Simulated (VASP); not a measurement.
```
CELL_PARAMETERS angstrom
      0.00000     2.60962     2.60962
      2.60962     0.00000     2.60962
      2.60962     2.60962     0.00000
ATOMIC_POSITIONS crystal
  Ti 0.00000 0.00000 0.00000
  O  0.25000 0.25000 0.25000
```

All values below come from r2SCAN meta-GGA, VASP's PBE PAW potentials (set 64) (plane waves; VASP). Run without spin polarisation, with 520 eV cut-off, 11×11×11 Γ-centred mesh, first-order Methfessel-Paxton smearing of 0.10 eV, potentials Ti_sv O.

Energy and stress use the plane-wave basis of the starting cell.

**Question.** The ions, cell shape and volume are relaxed. Which structure does the run end with?

**Answer.** 
```
CELL_PARAMETERS angstrom
      0.00000     2.30903     2.30903
      2.30903     0.00000     2.30903
      2.30903     2.30903     0.00000
ATOMIC_POSITIONS crystal
  Ti 0.00000 0.00000 0.00000
  O  0.25000 0.25000 0.25000
```
Space group F-43m (216), at a tolerance of 0.03 Å.

**Question.** How do energy and volume change from the first to the last step?

**Answer.** The energy (σ→0) changes by -729.5 meV/atom and the volume by -30.7 %, in 6 ionic steps.

| step | E(σ→0) (eV) | max force (eV/Å) | pressure (GPa) | volume (Å³) |
|---|---|---|---|---|
| 1 | -22.1963 | 0.000 | -30.73 | 35.54 |
| 2 | -23.1810 | 0.000 | 45.44 | 20.74 |
| 3 | -23.6550 | 0.000 | -0.99 | 24.75 |
| 4 | -23.6553 | 0.000 | 0.40 | 24.56 |
| 5 | -23.6553 | 0.000 | -0.31 | 24.66 |
| 6 | -23.6553 | 0.000 | -0.03 | 24.62 |

The structure was generated: TiO was put into the zinc blende type (F-43m), which need not be its known phase. This run relaxes it. Symmetry was kept, so distortions that lower it aren't found. Magnetic states weren't tried either, and one could lie lower and have another volume.
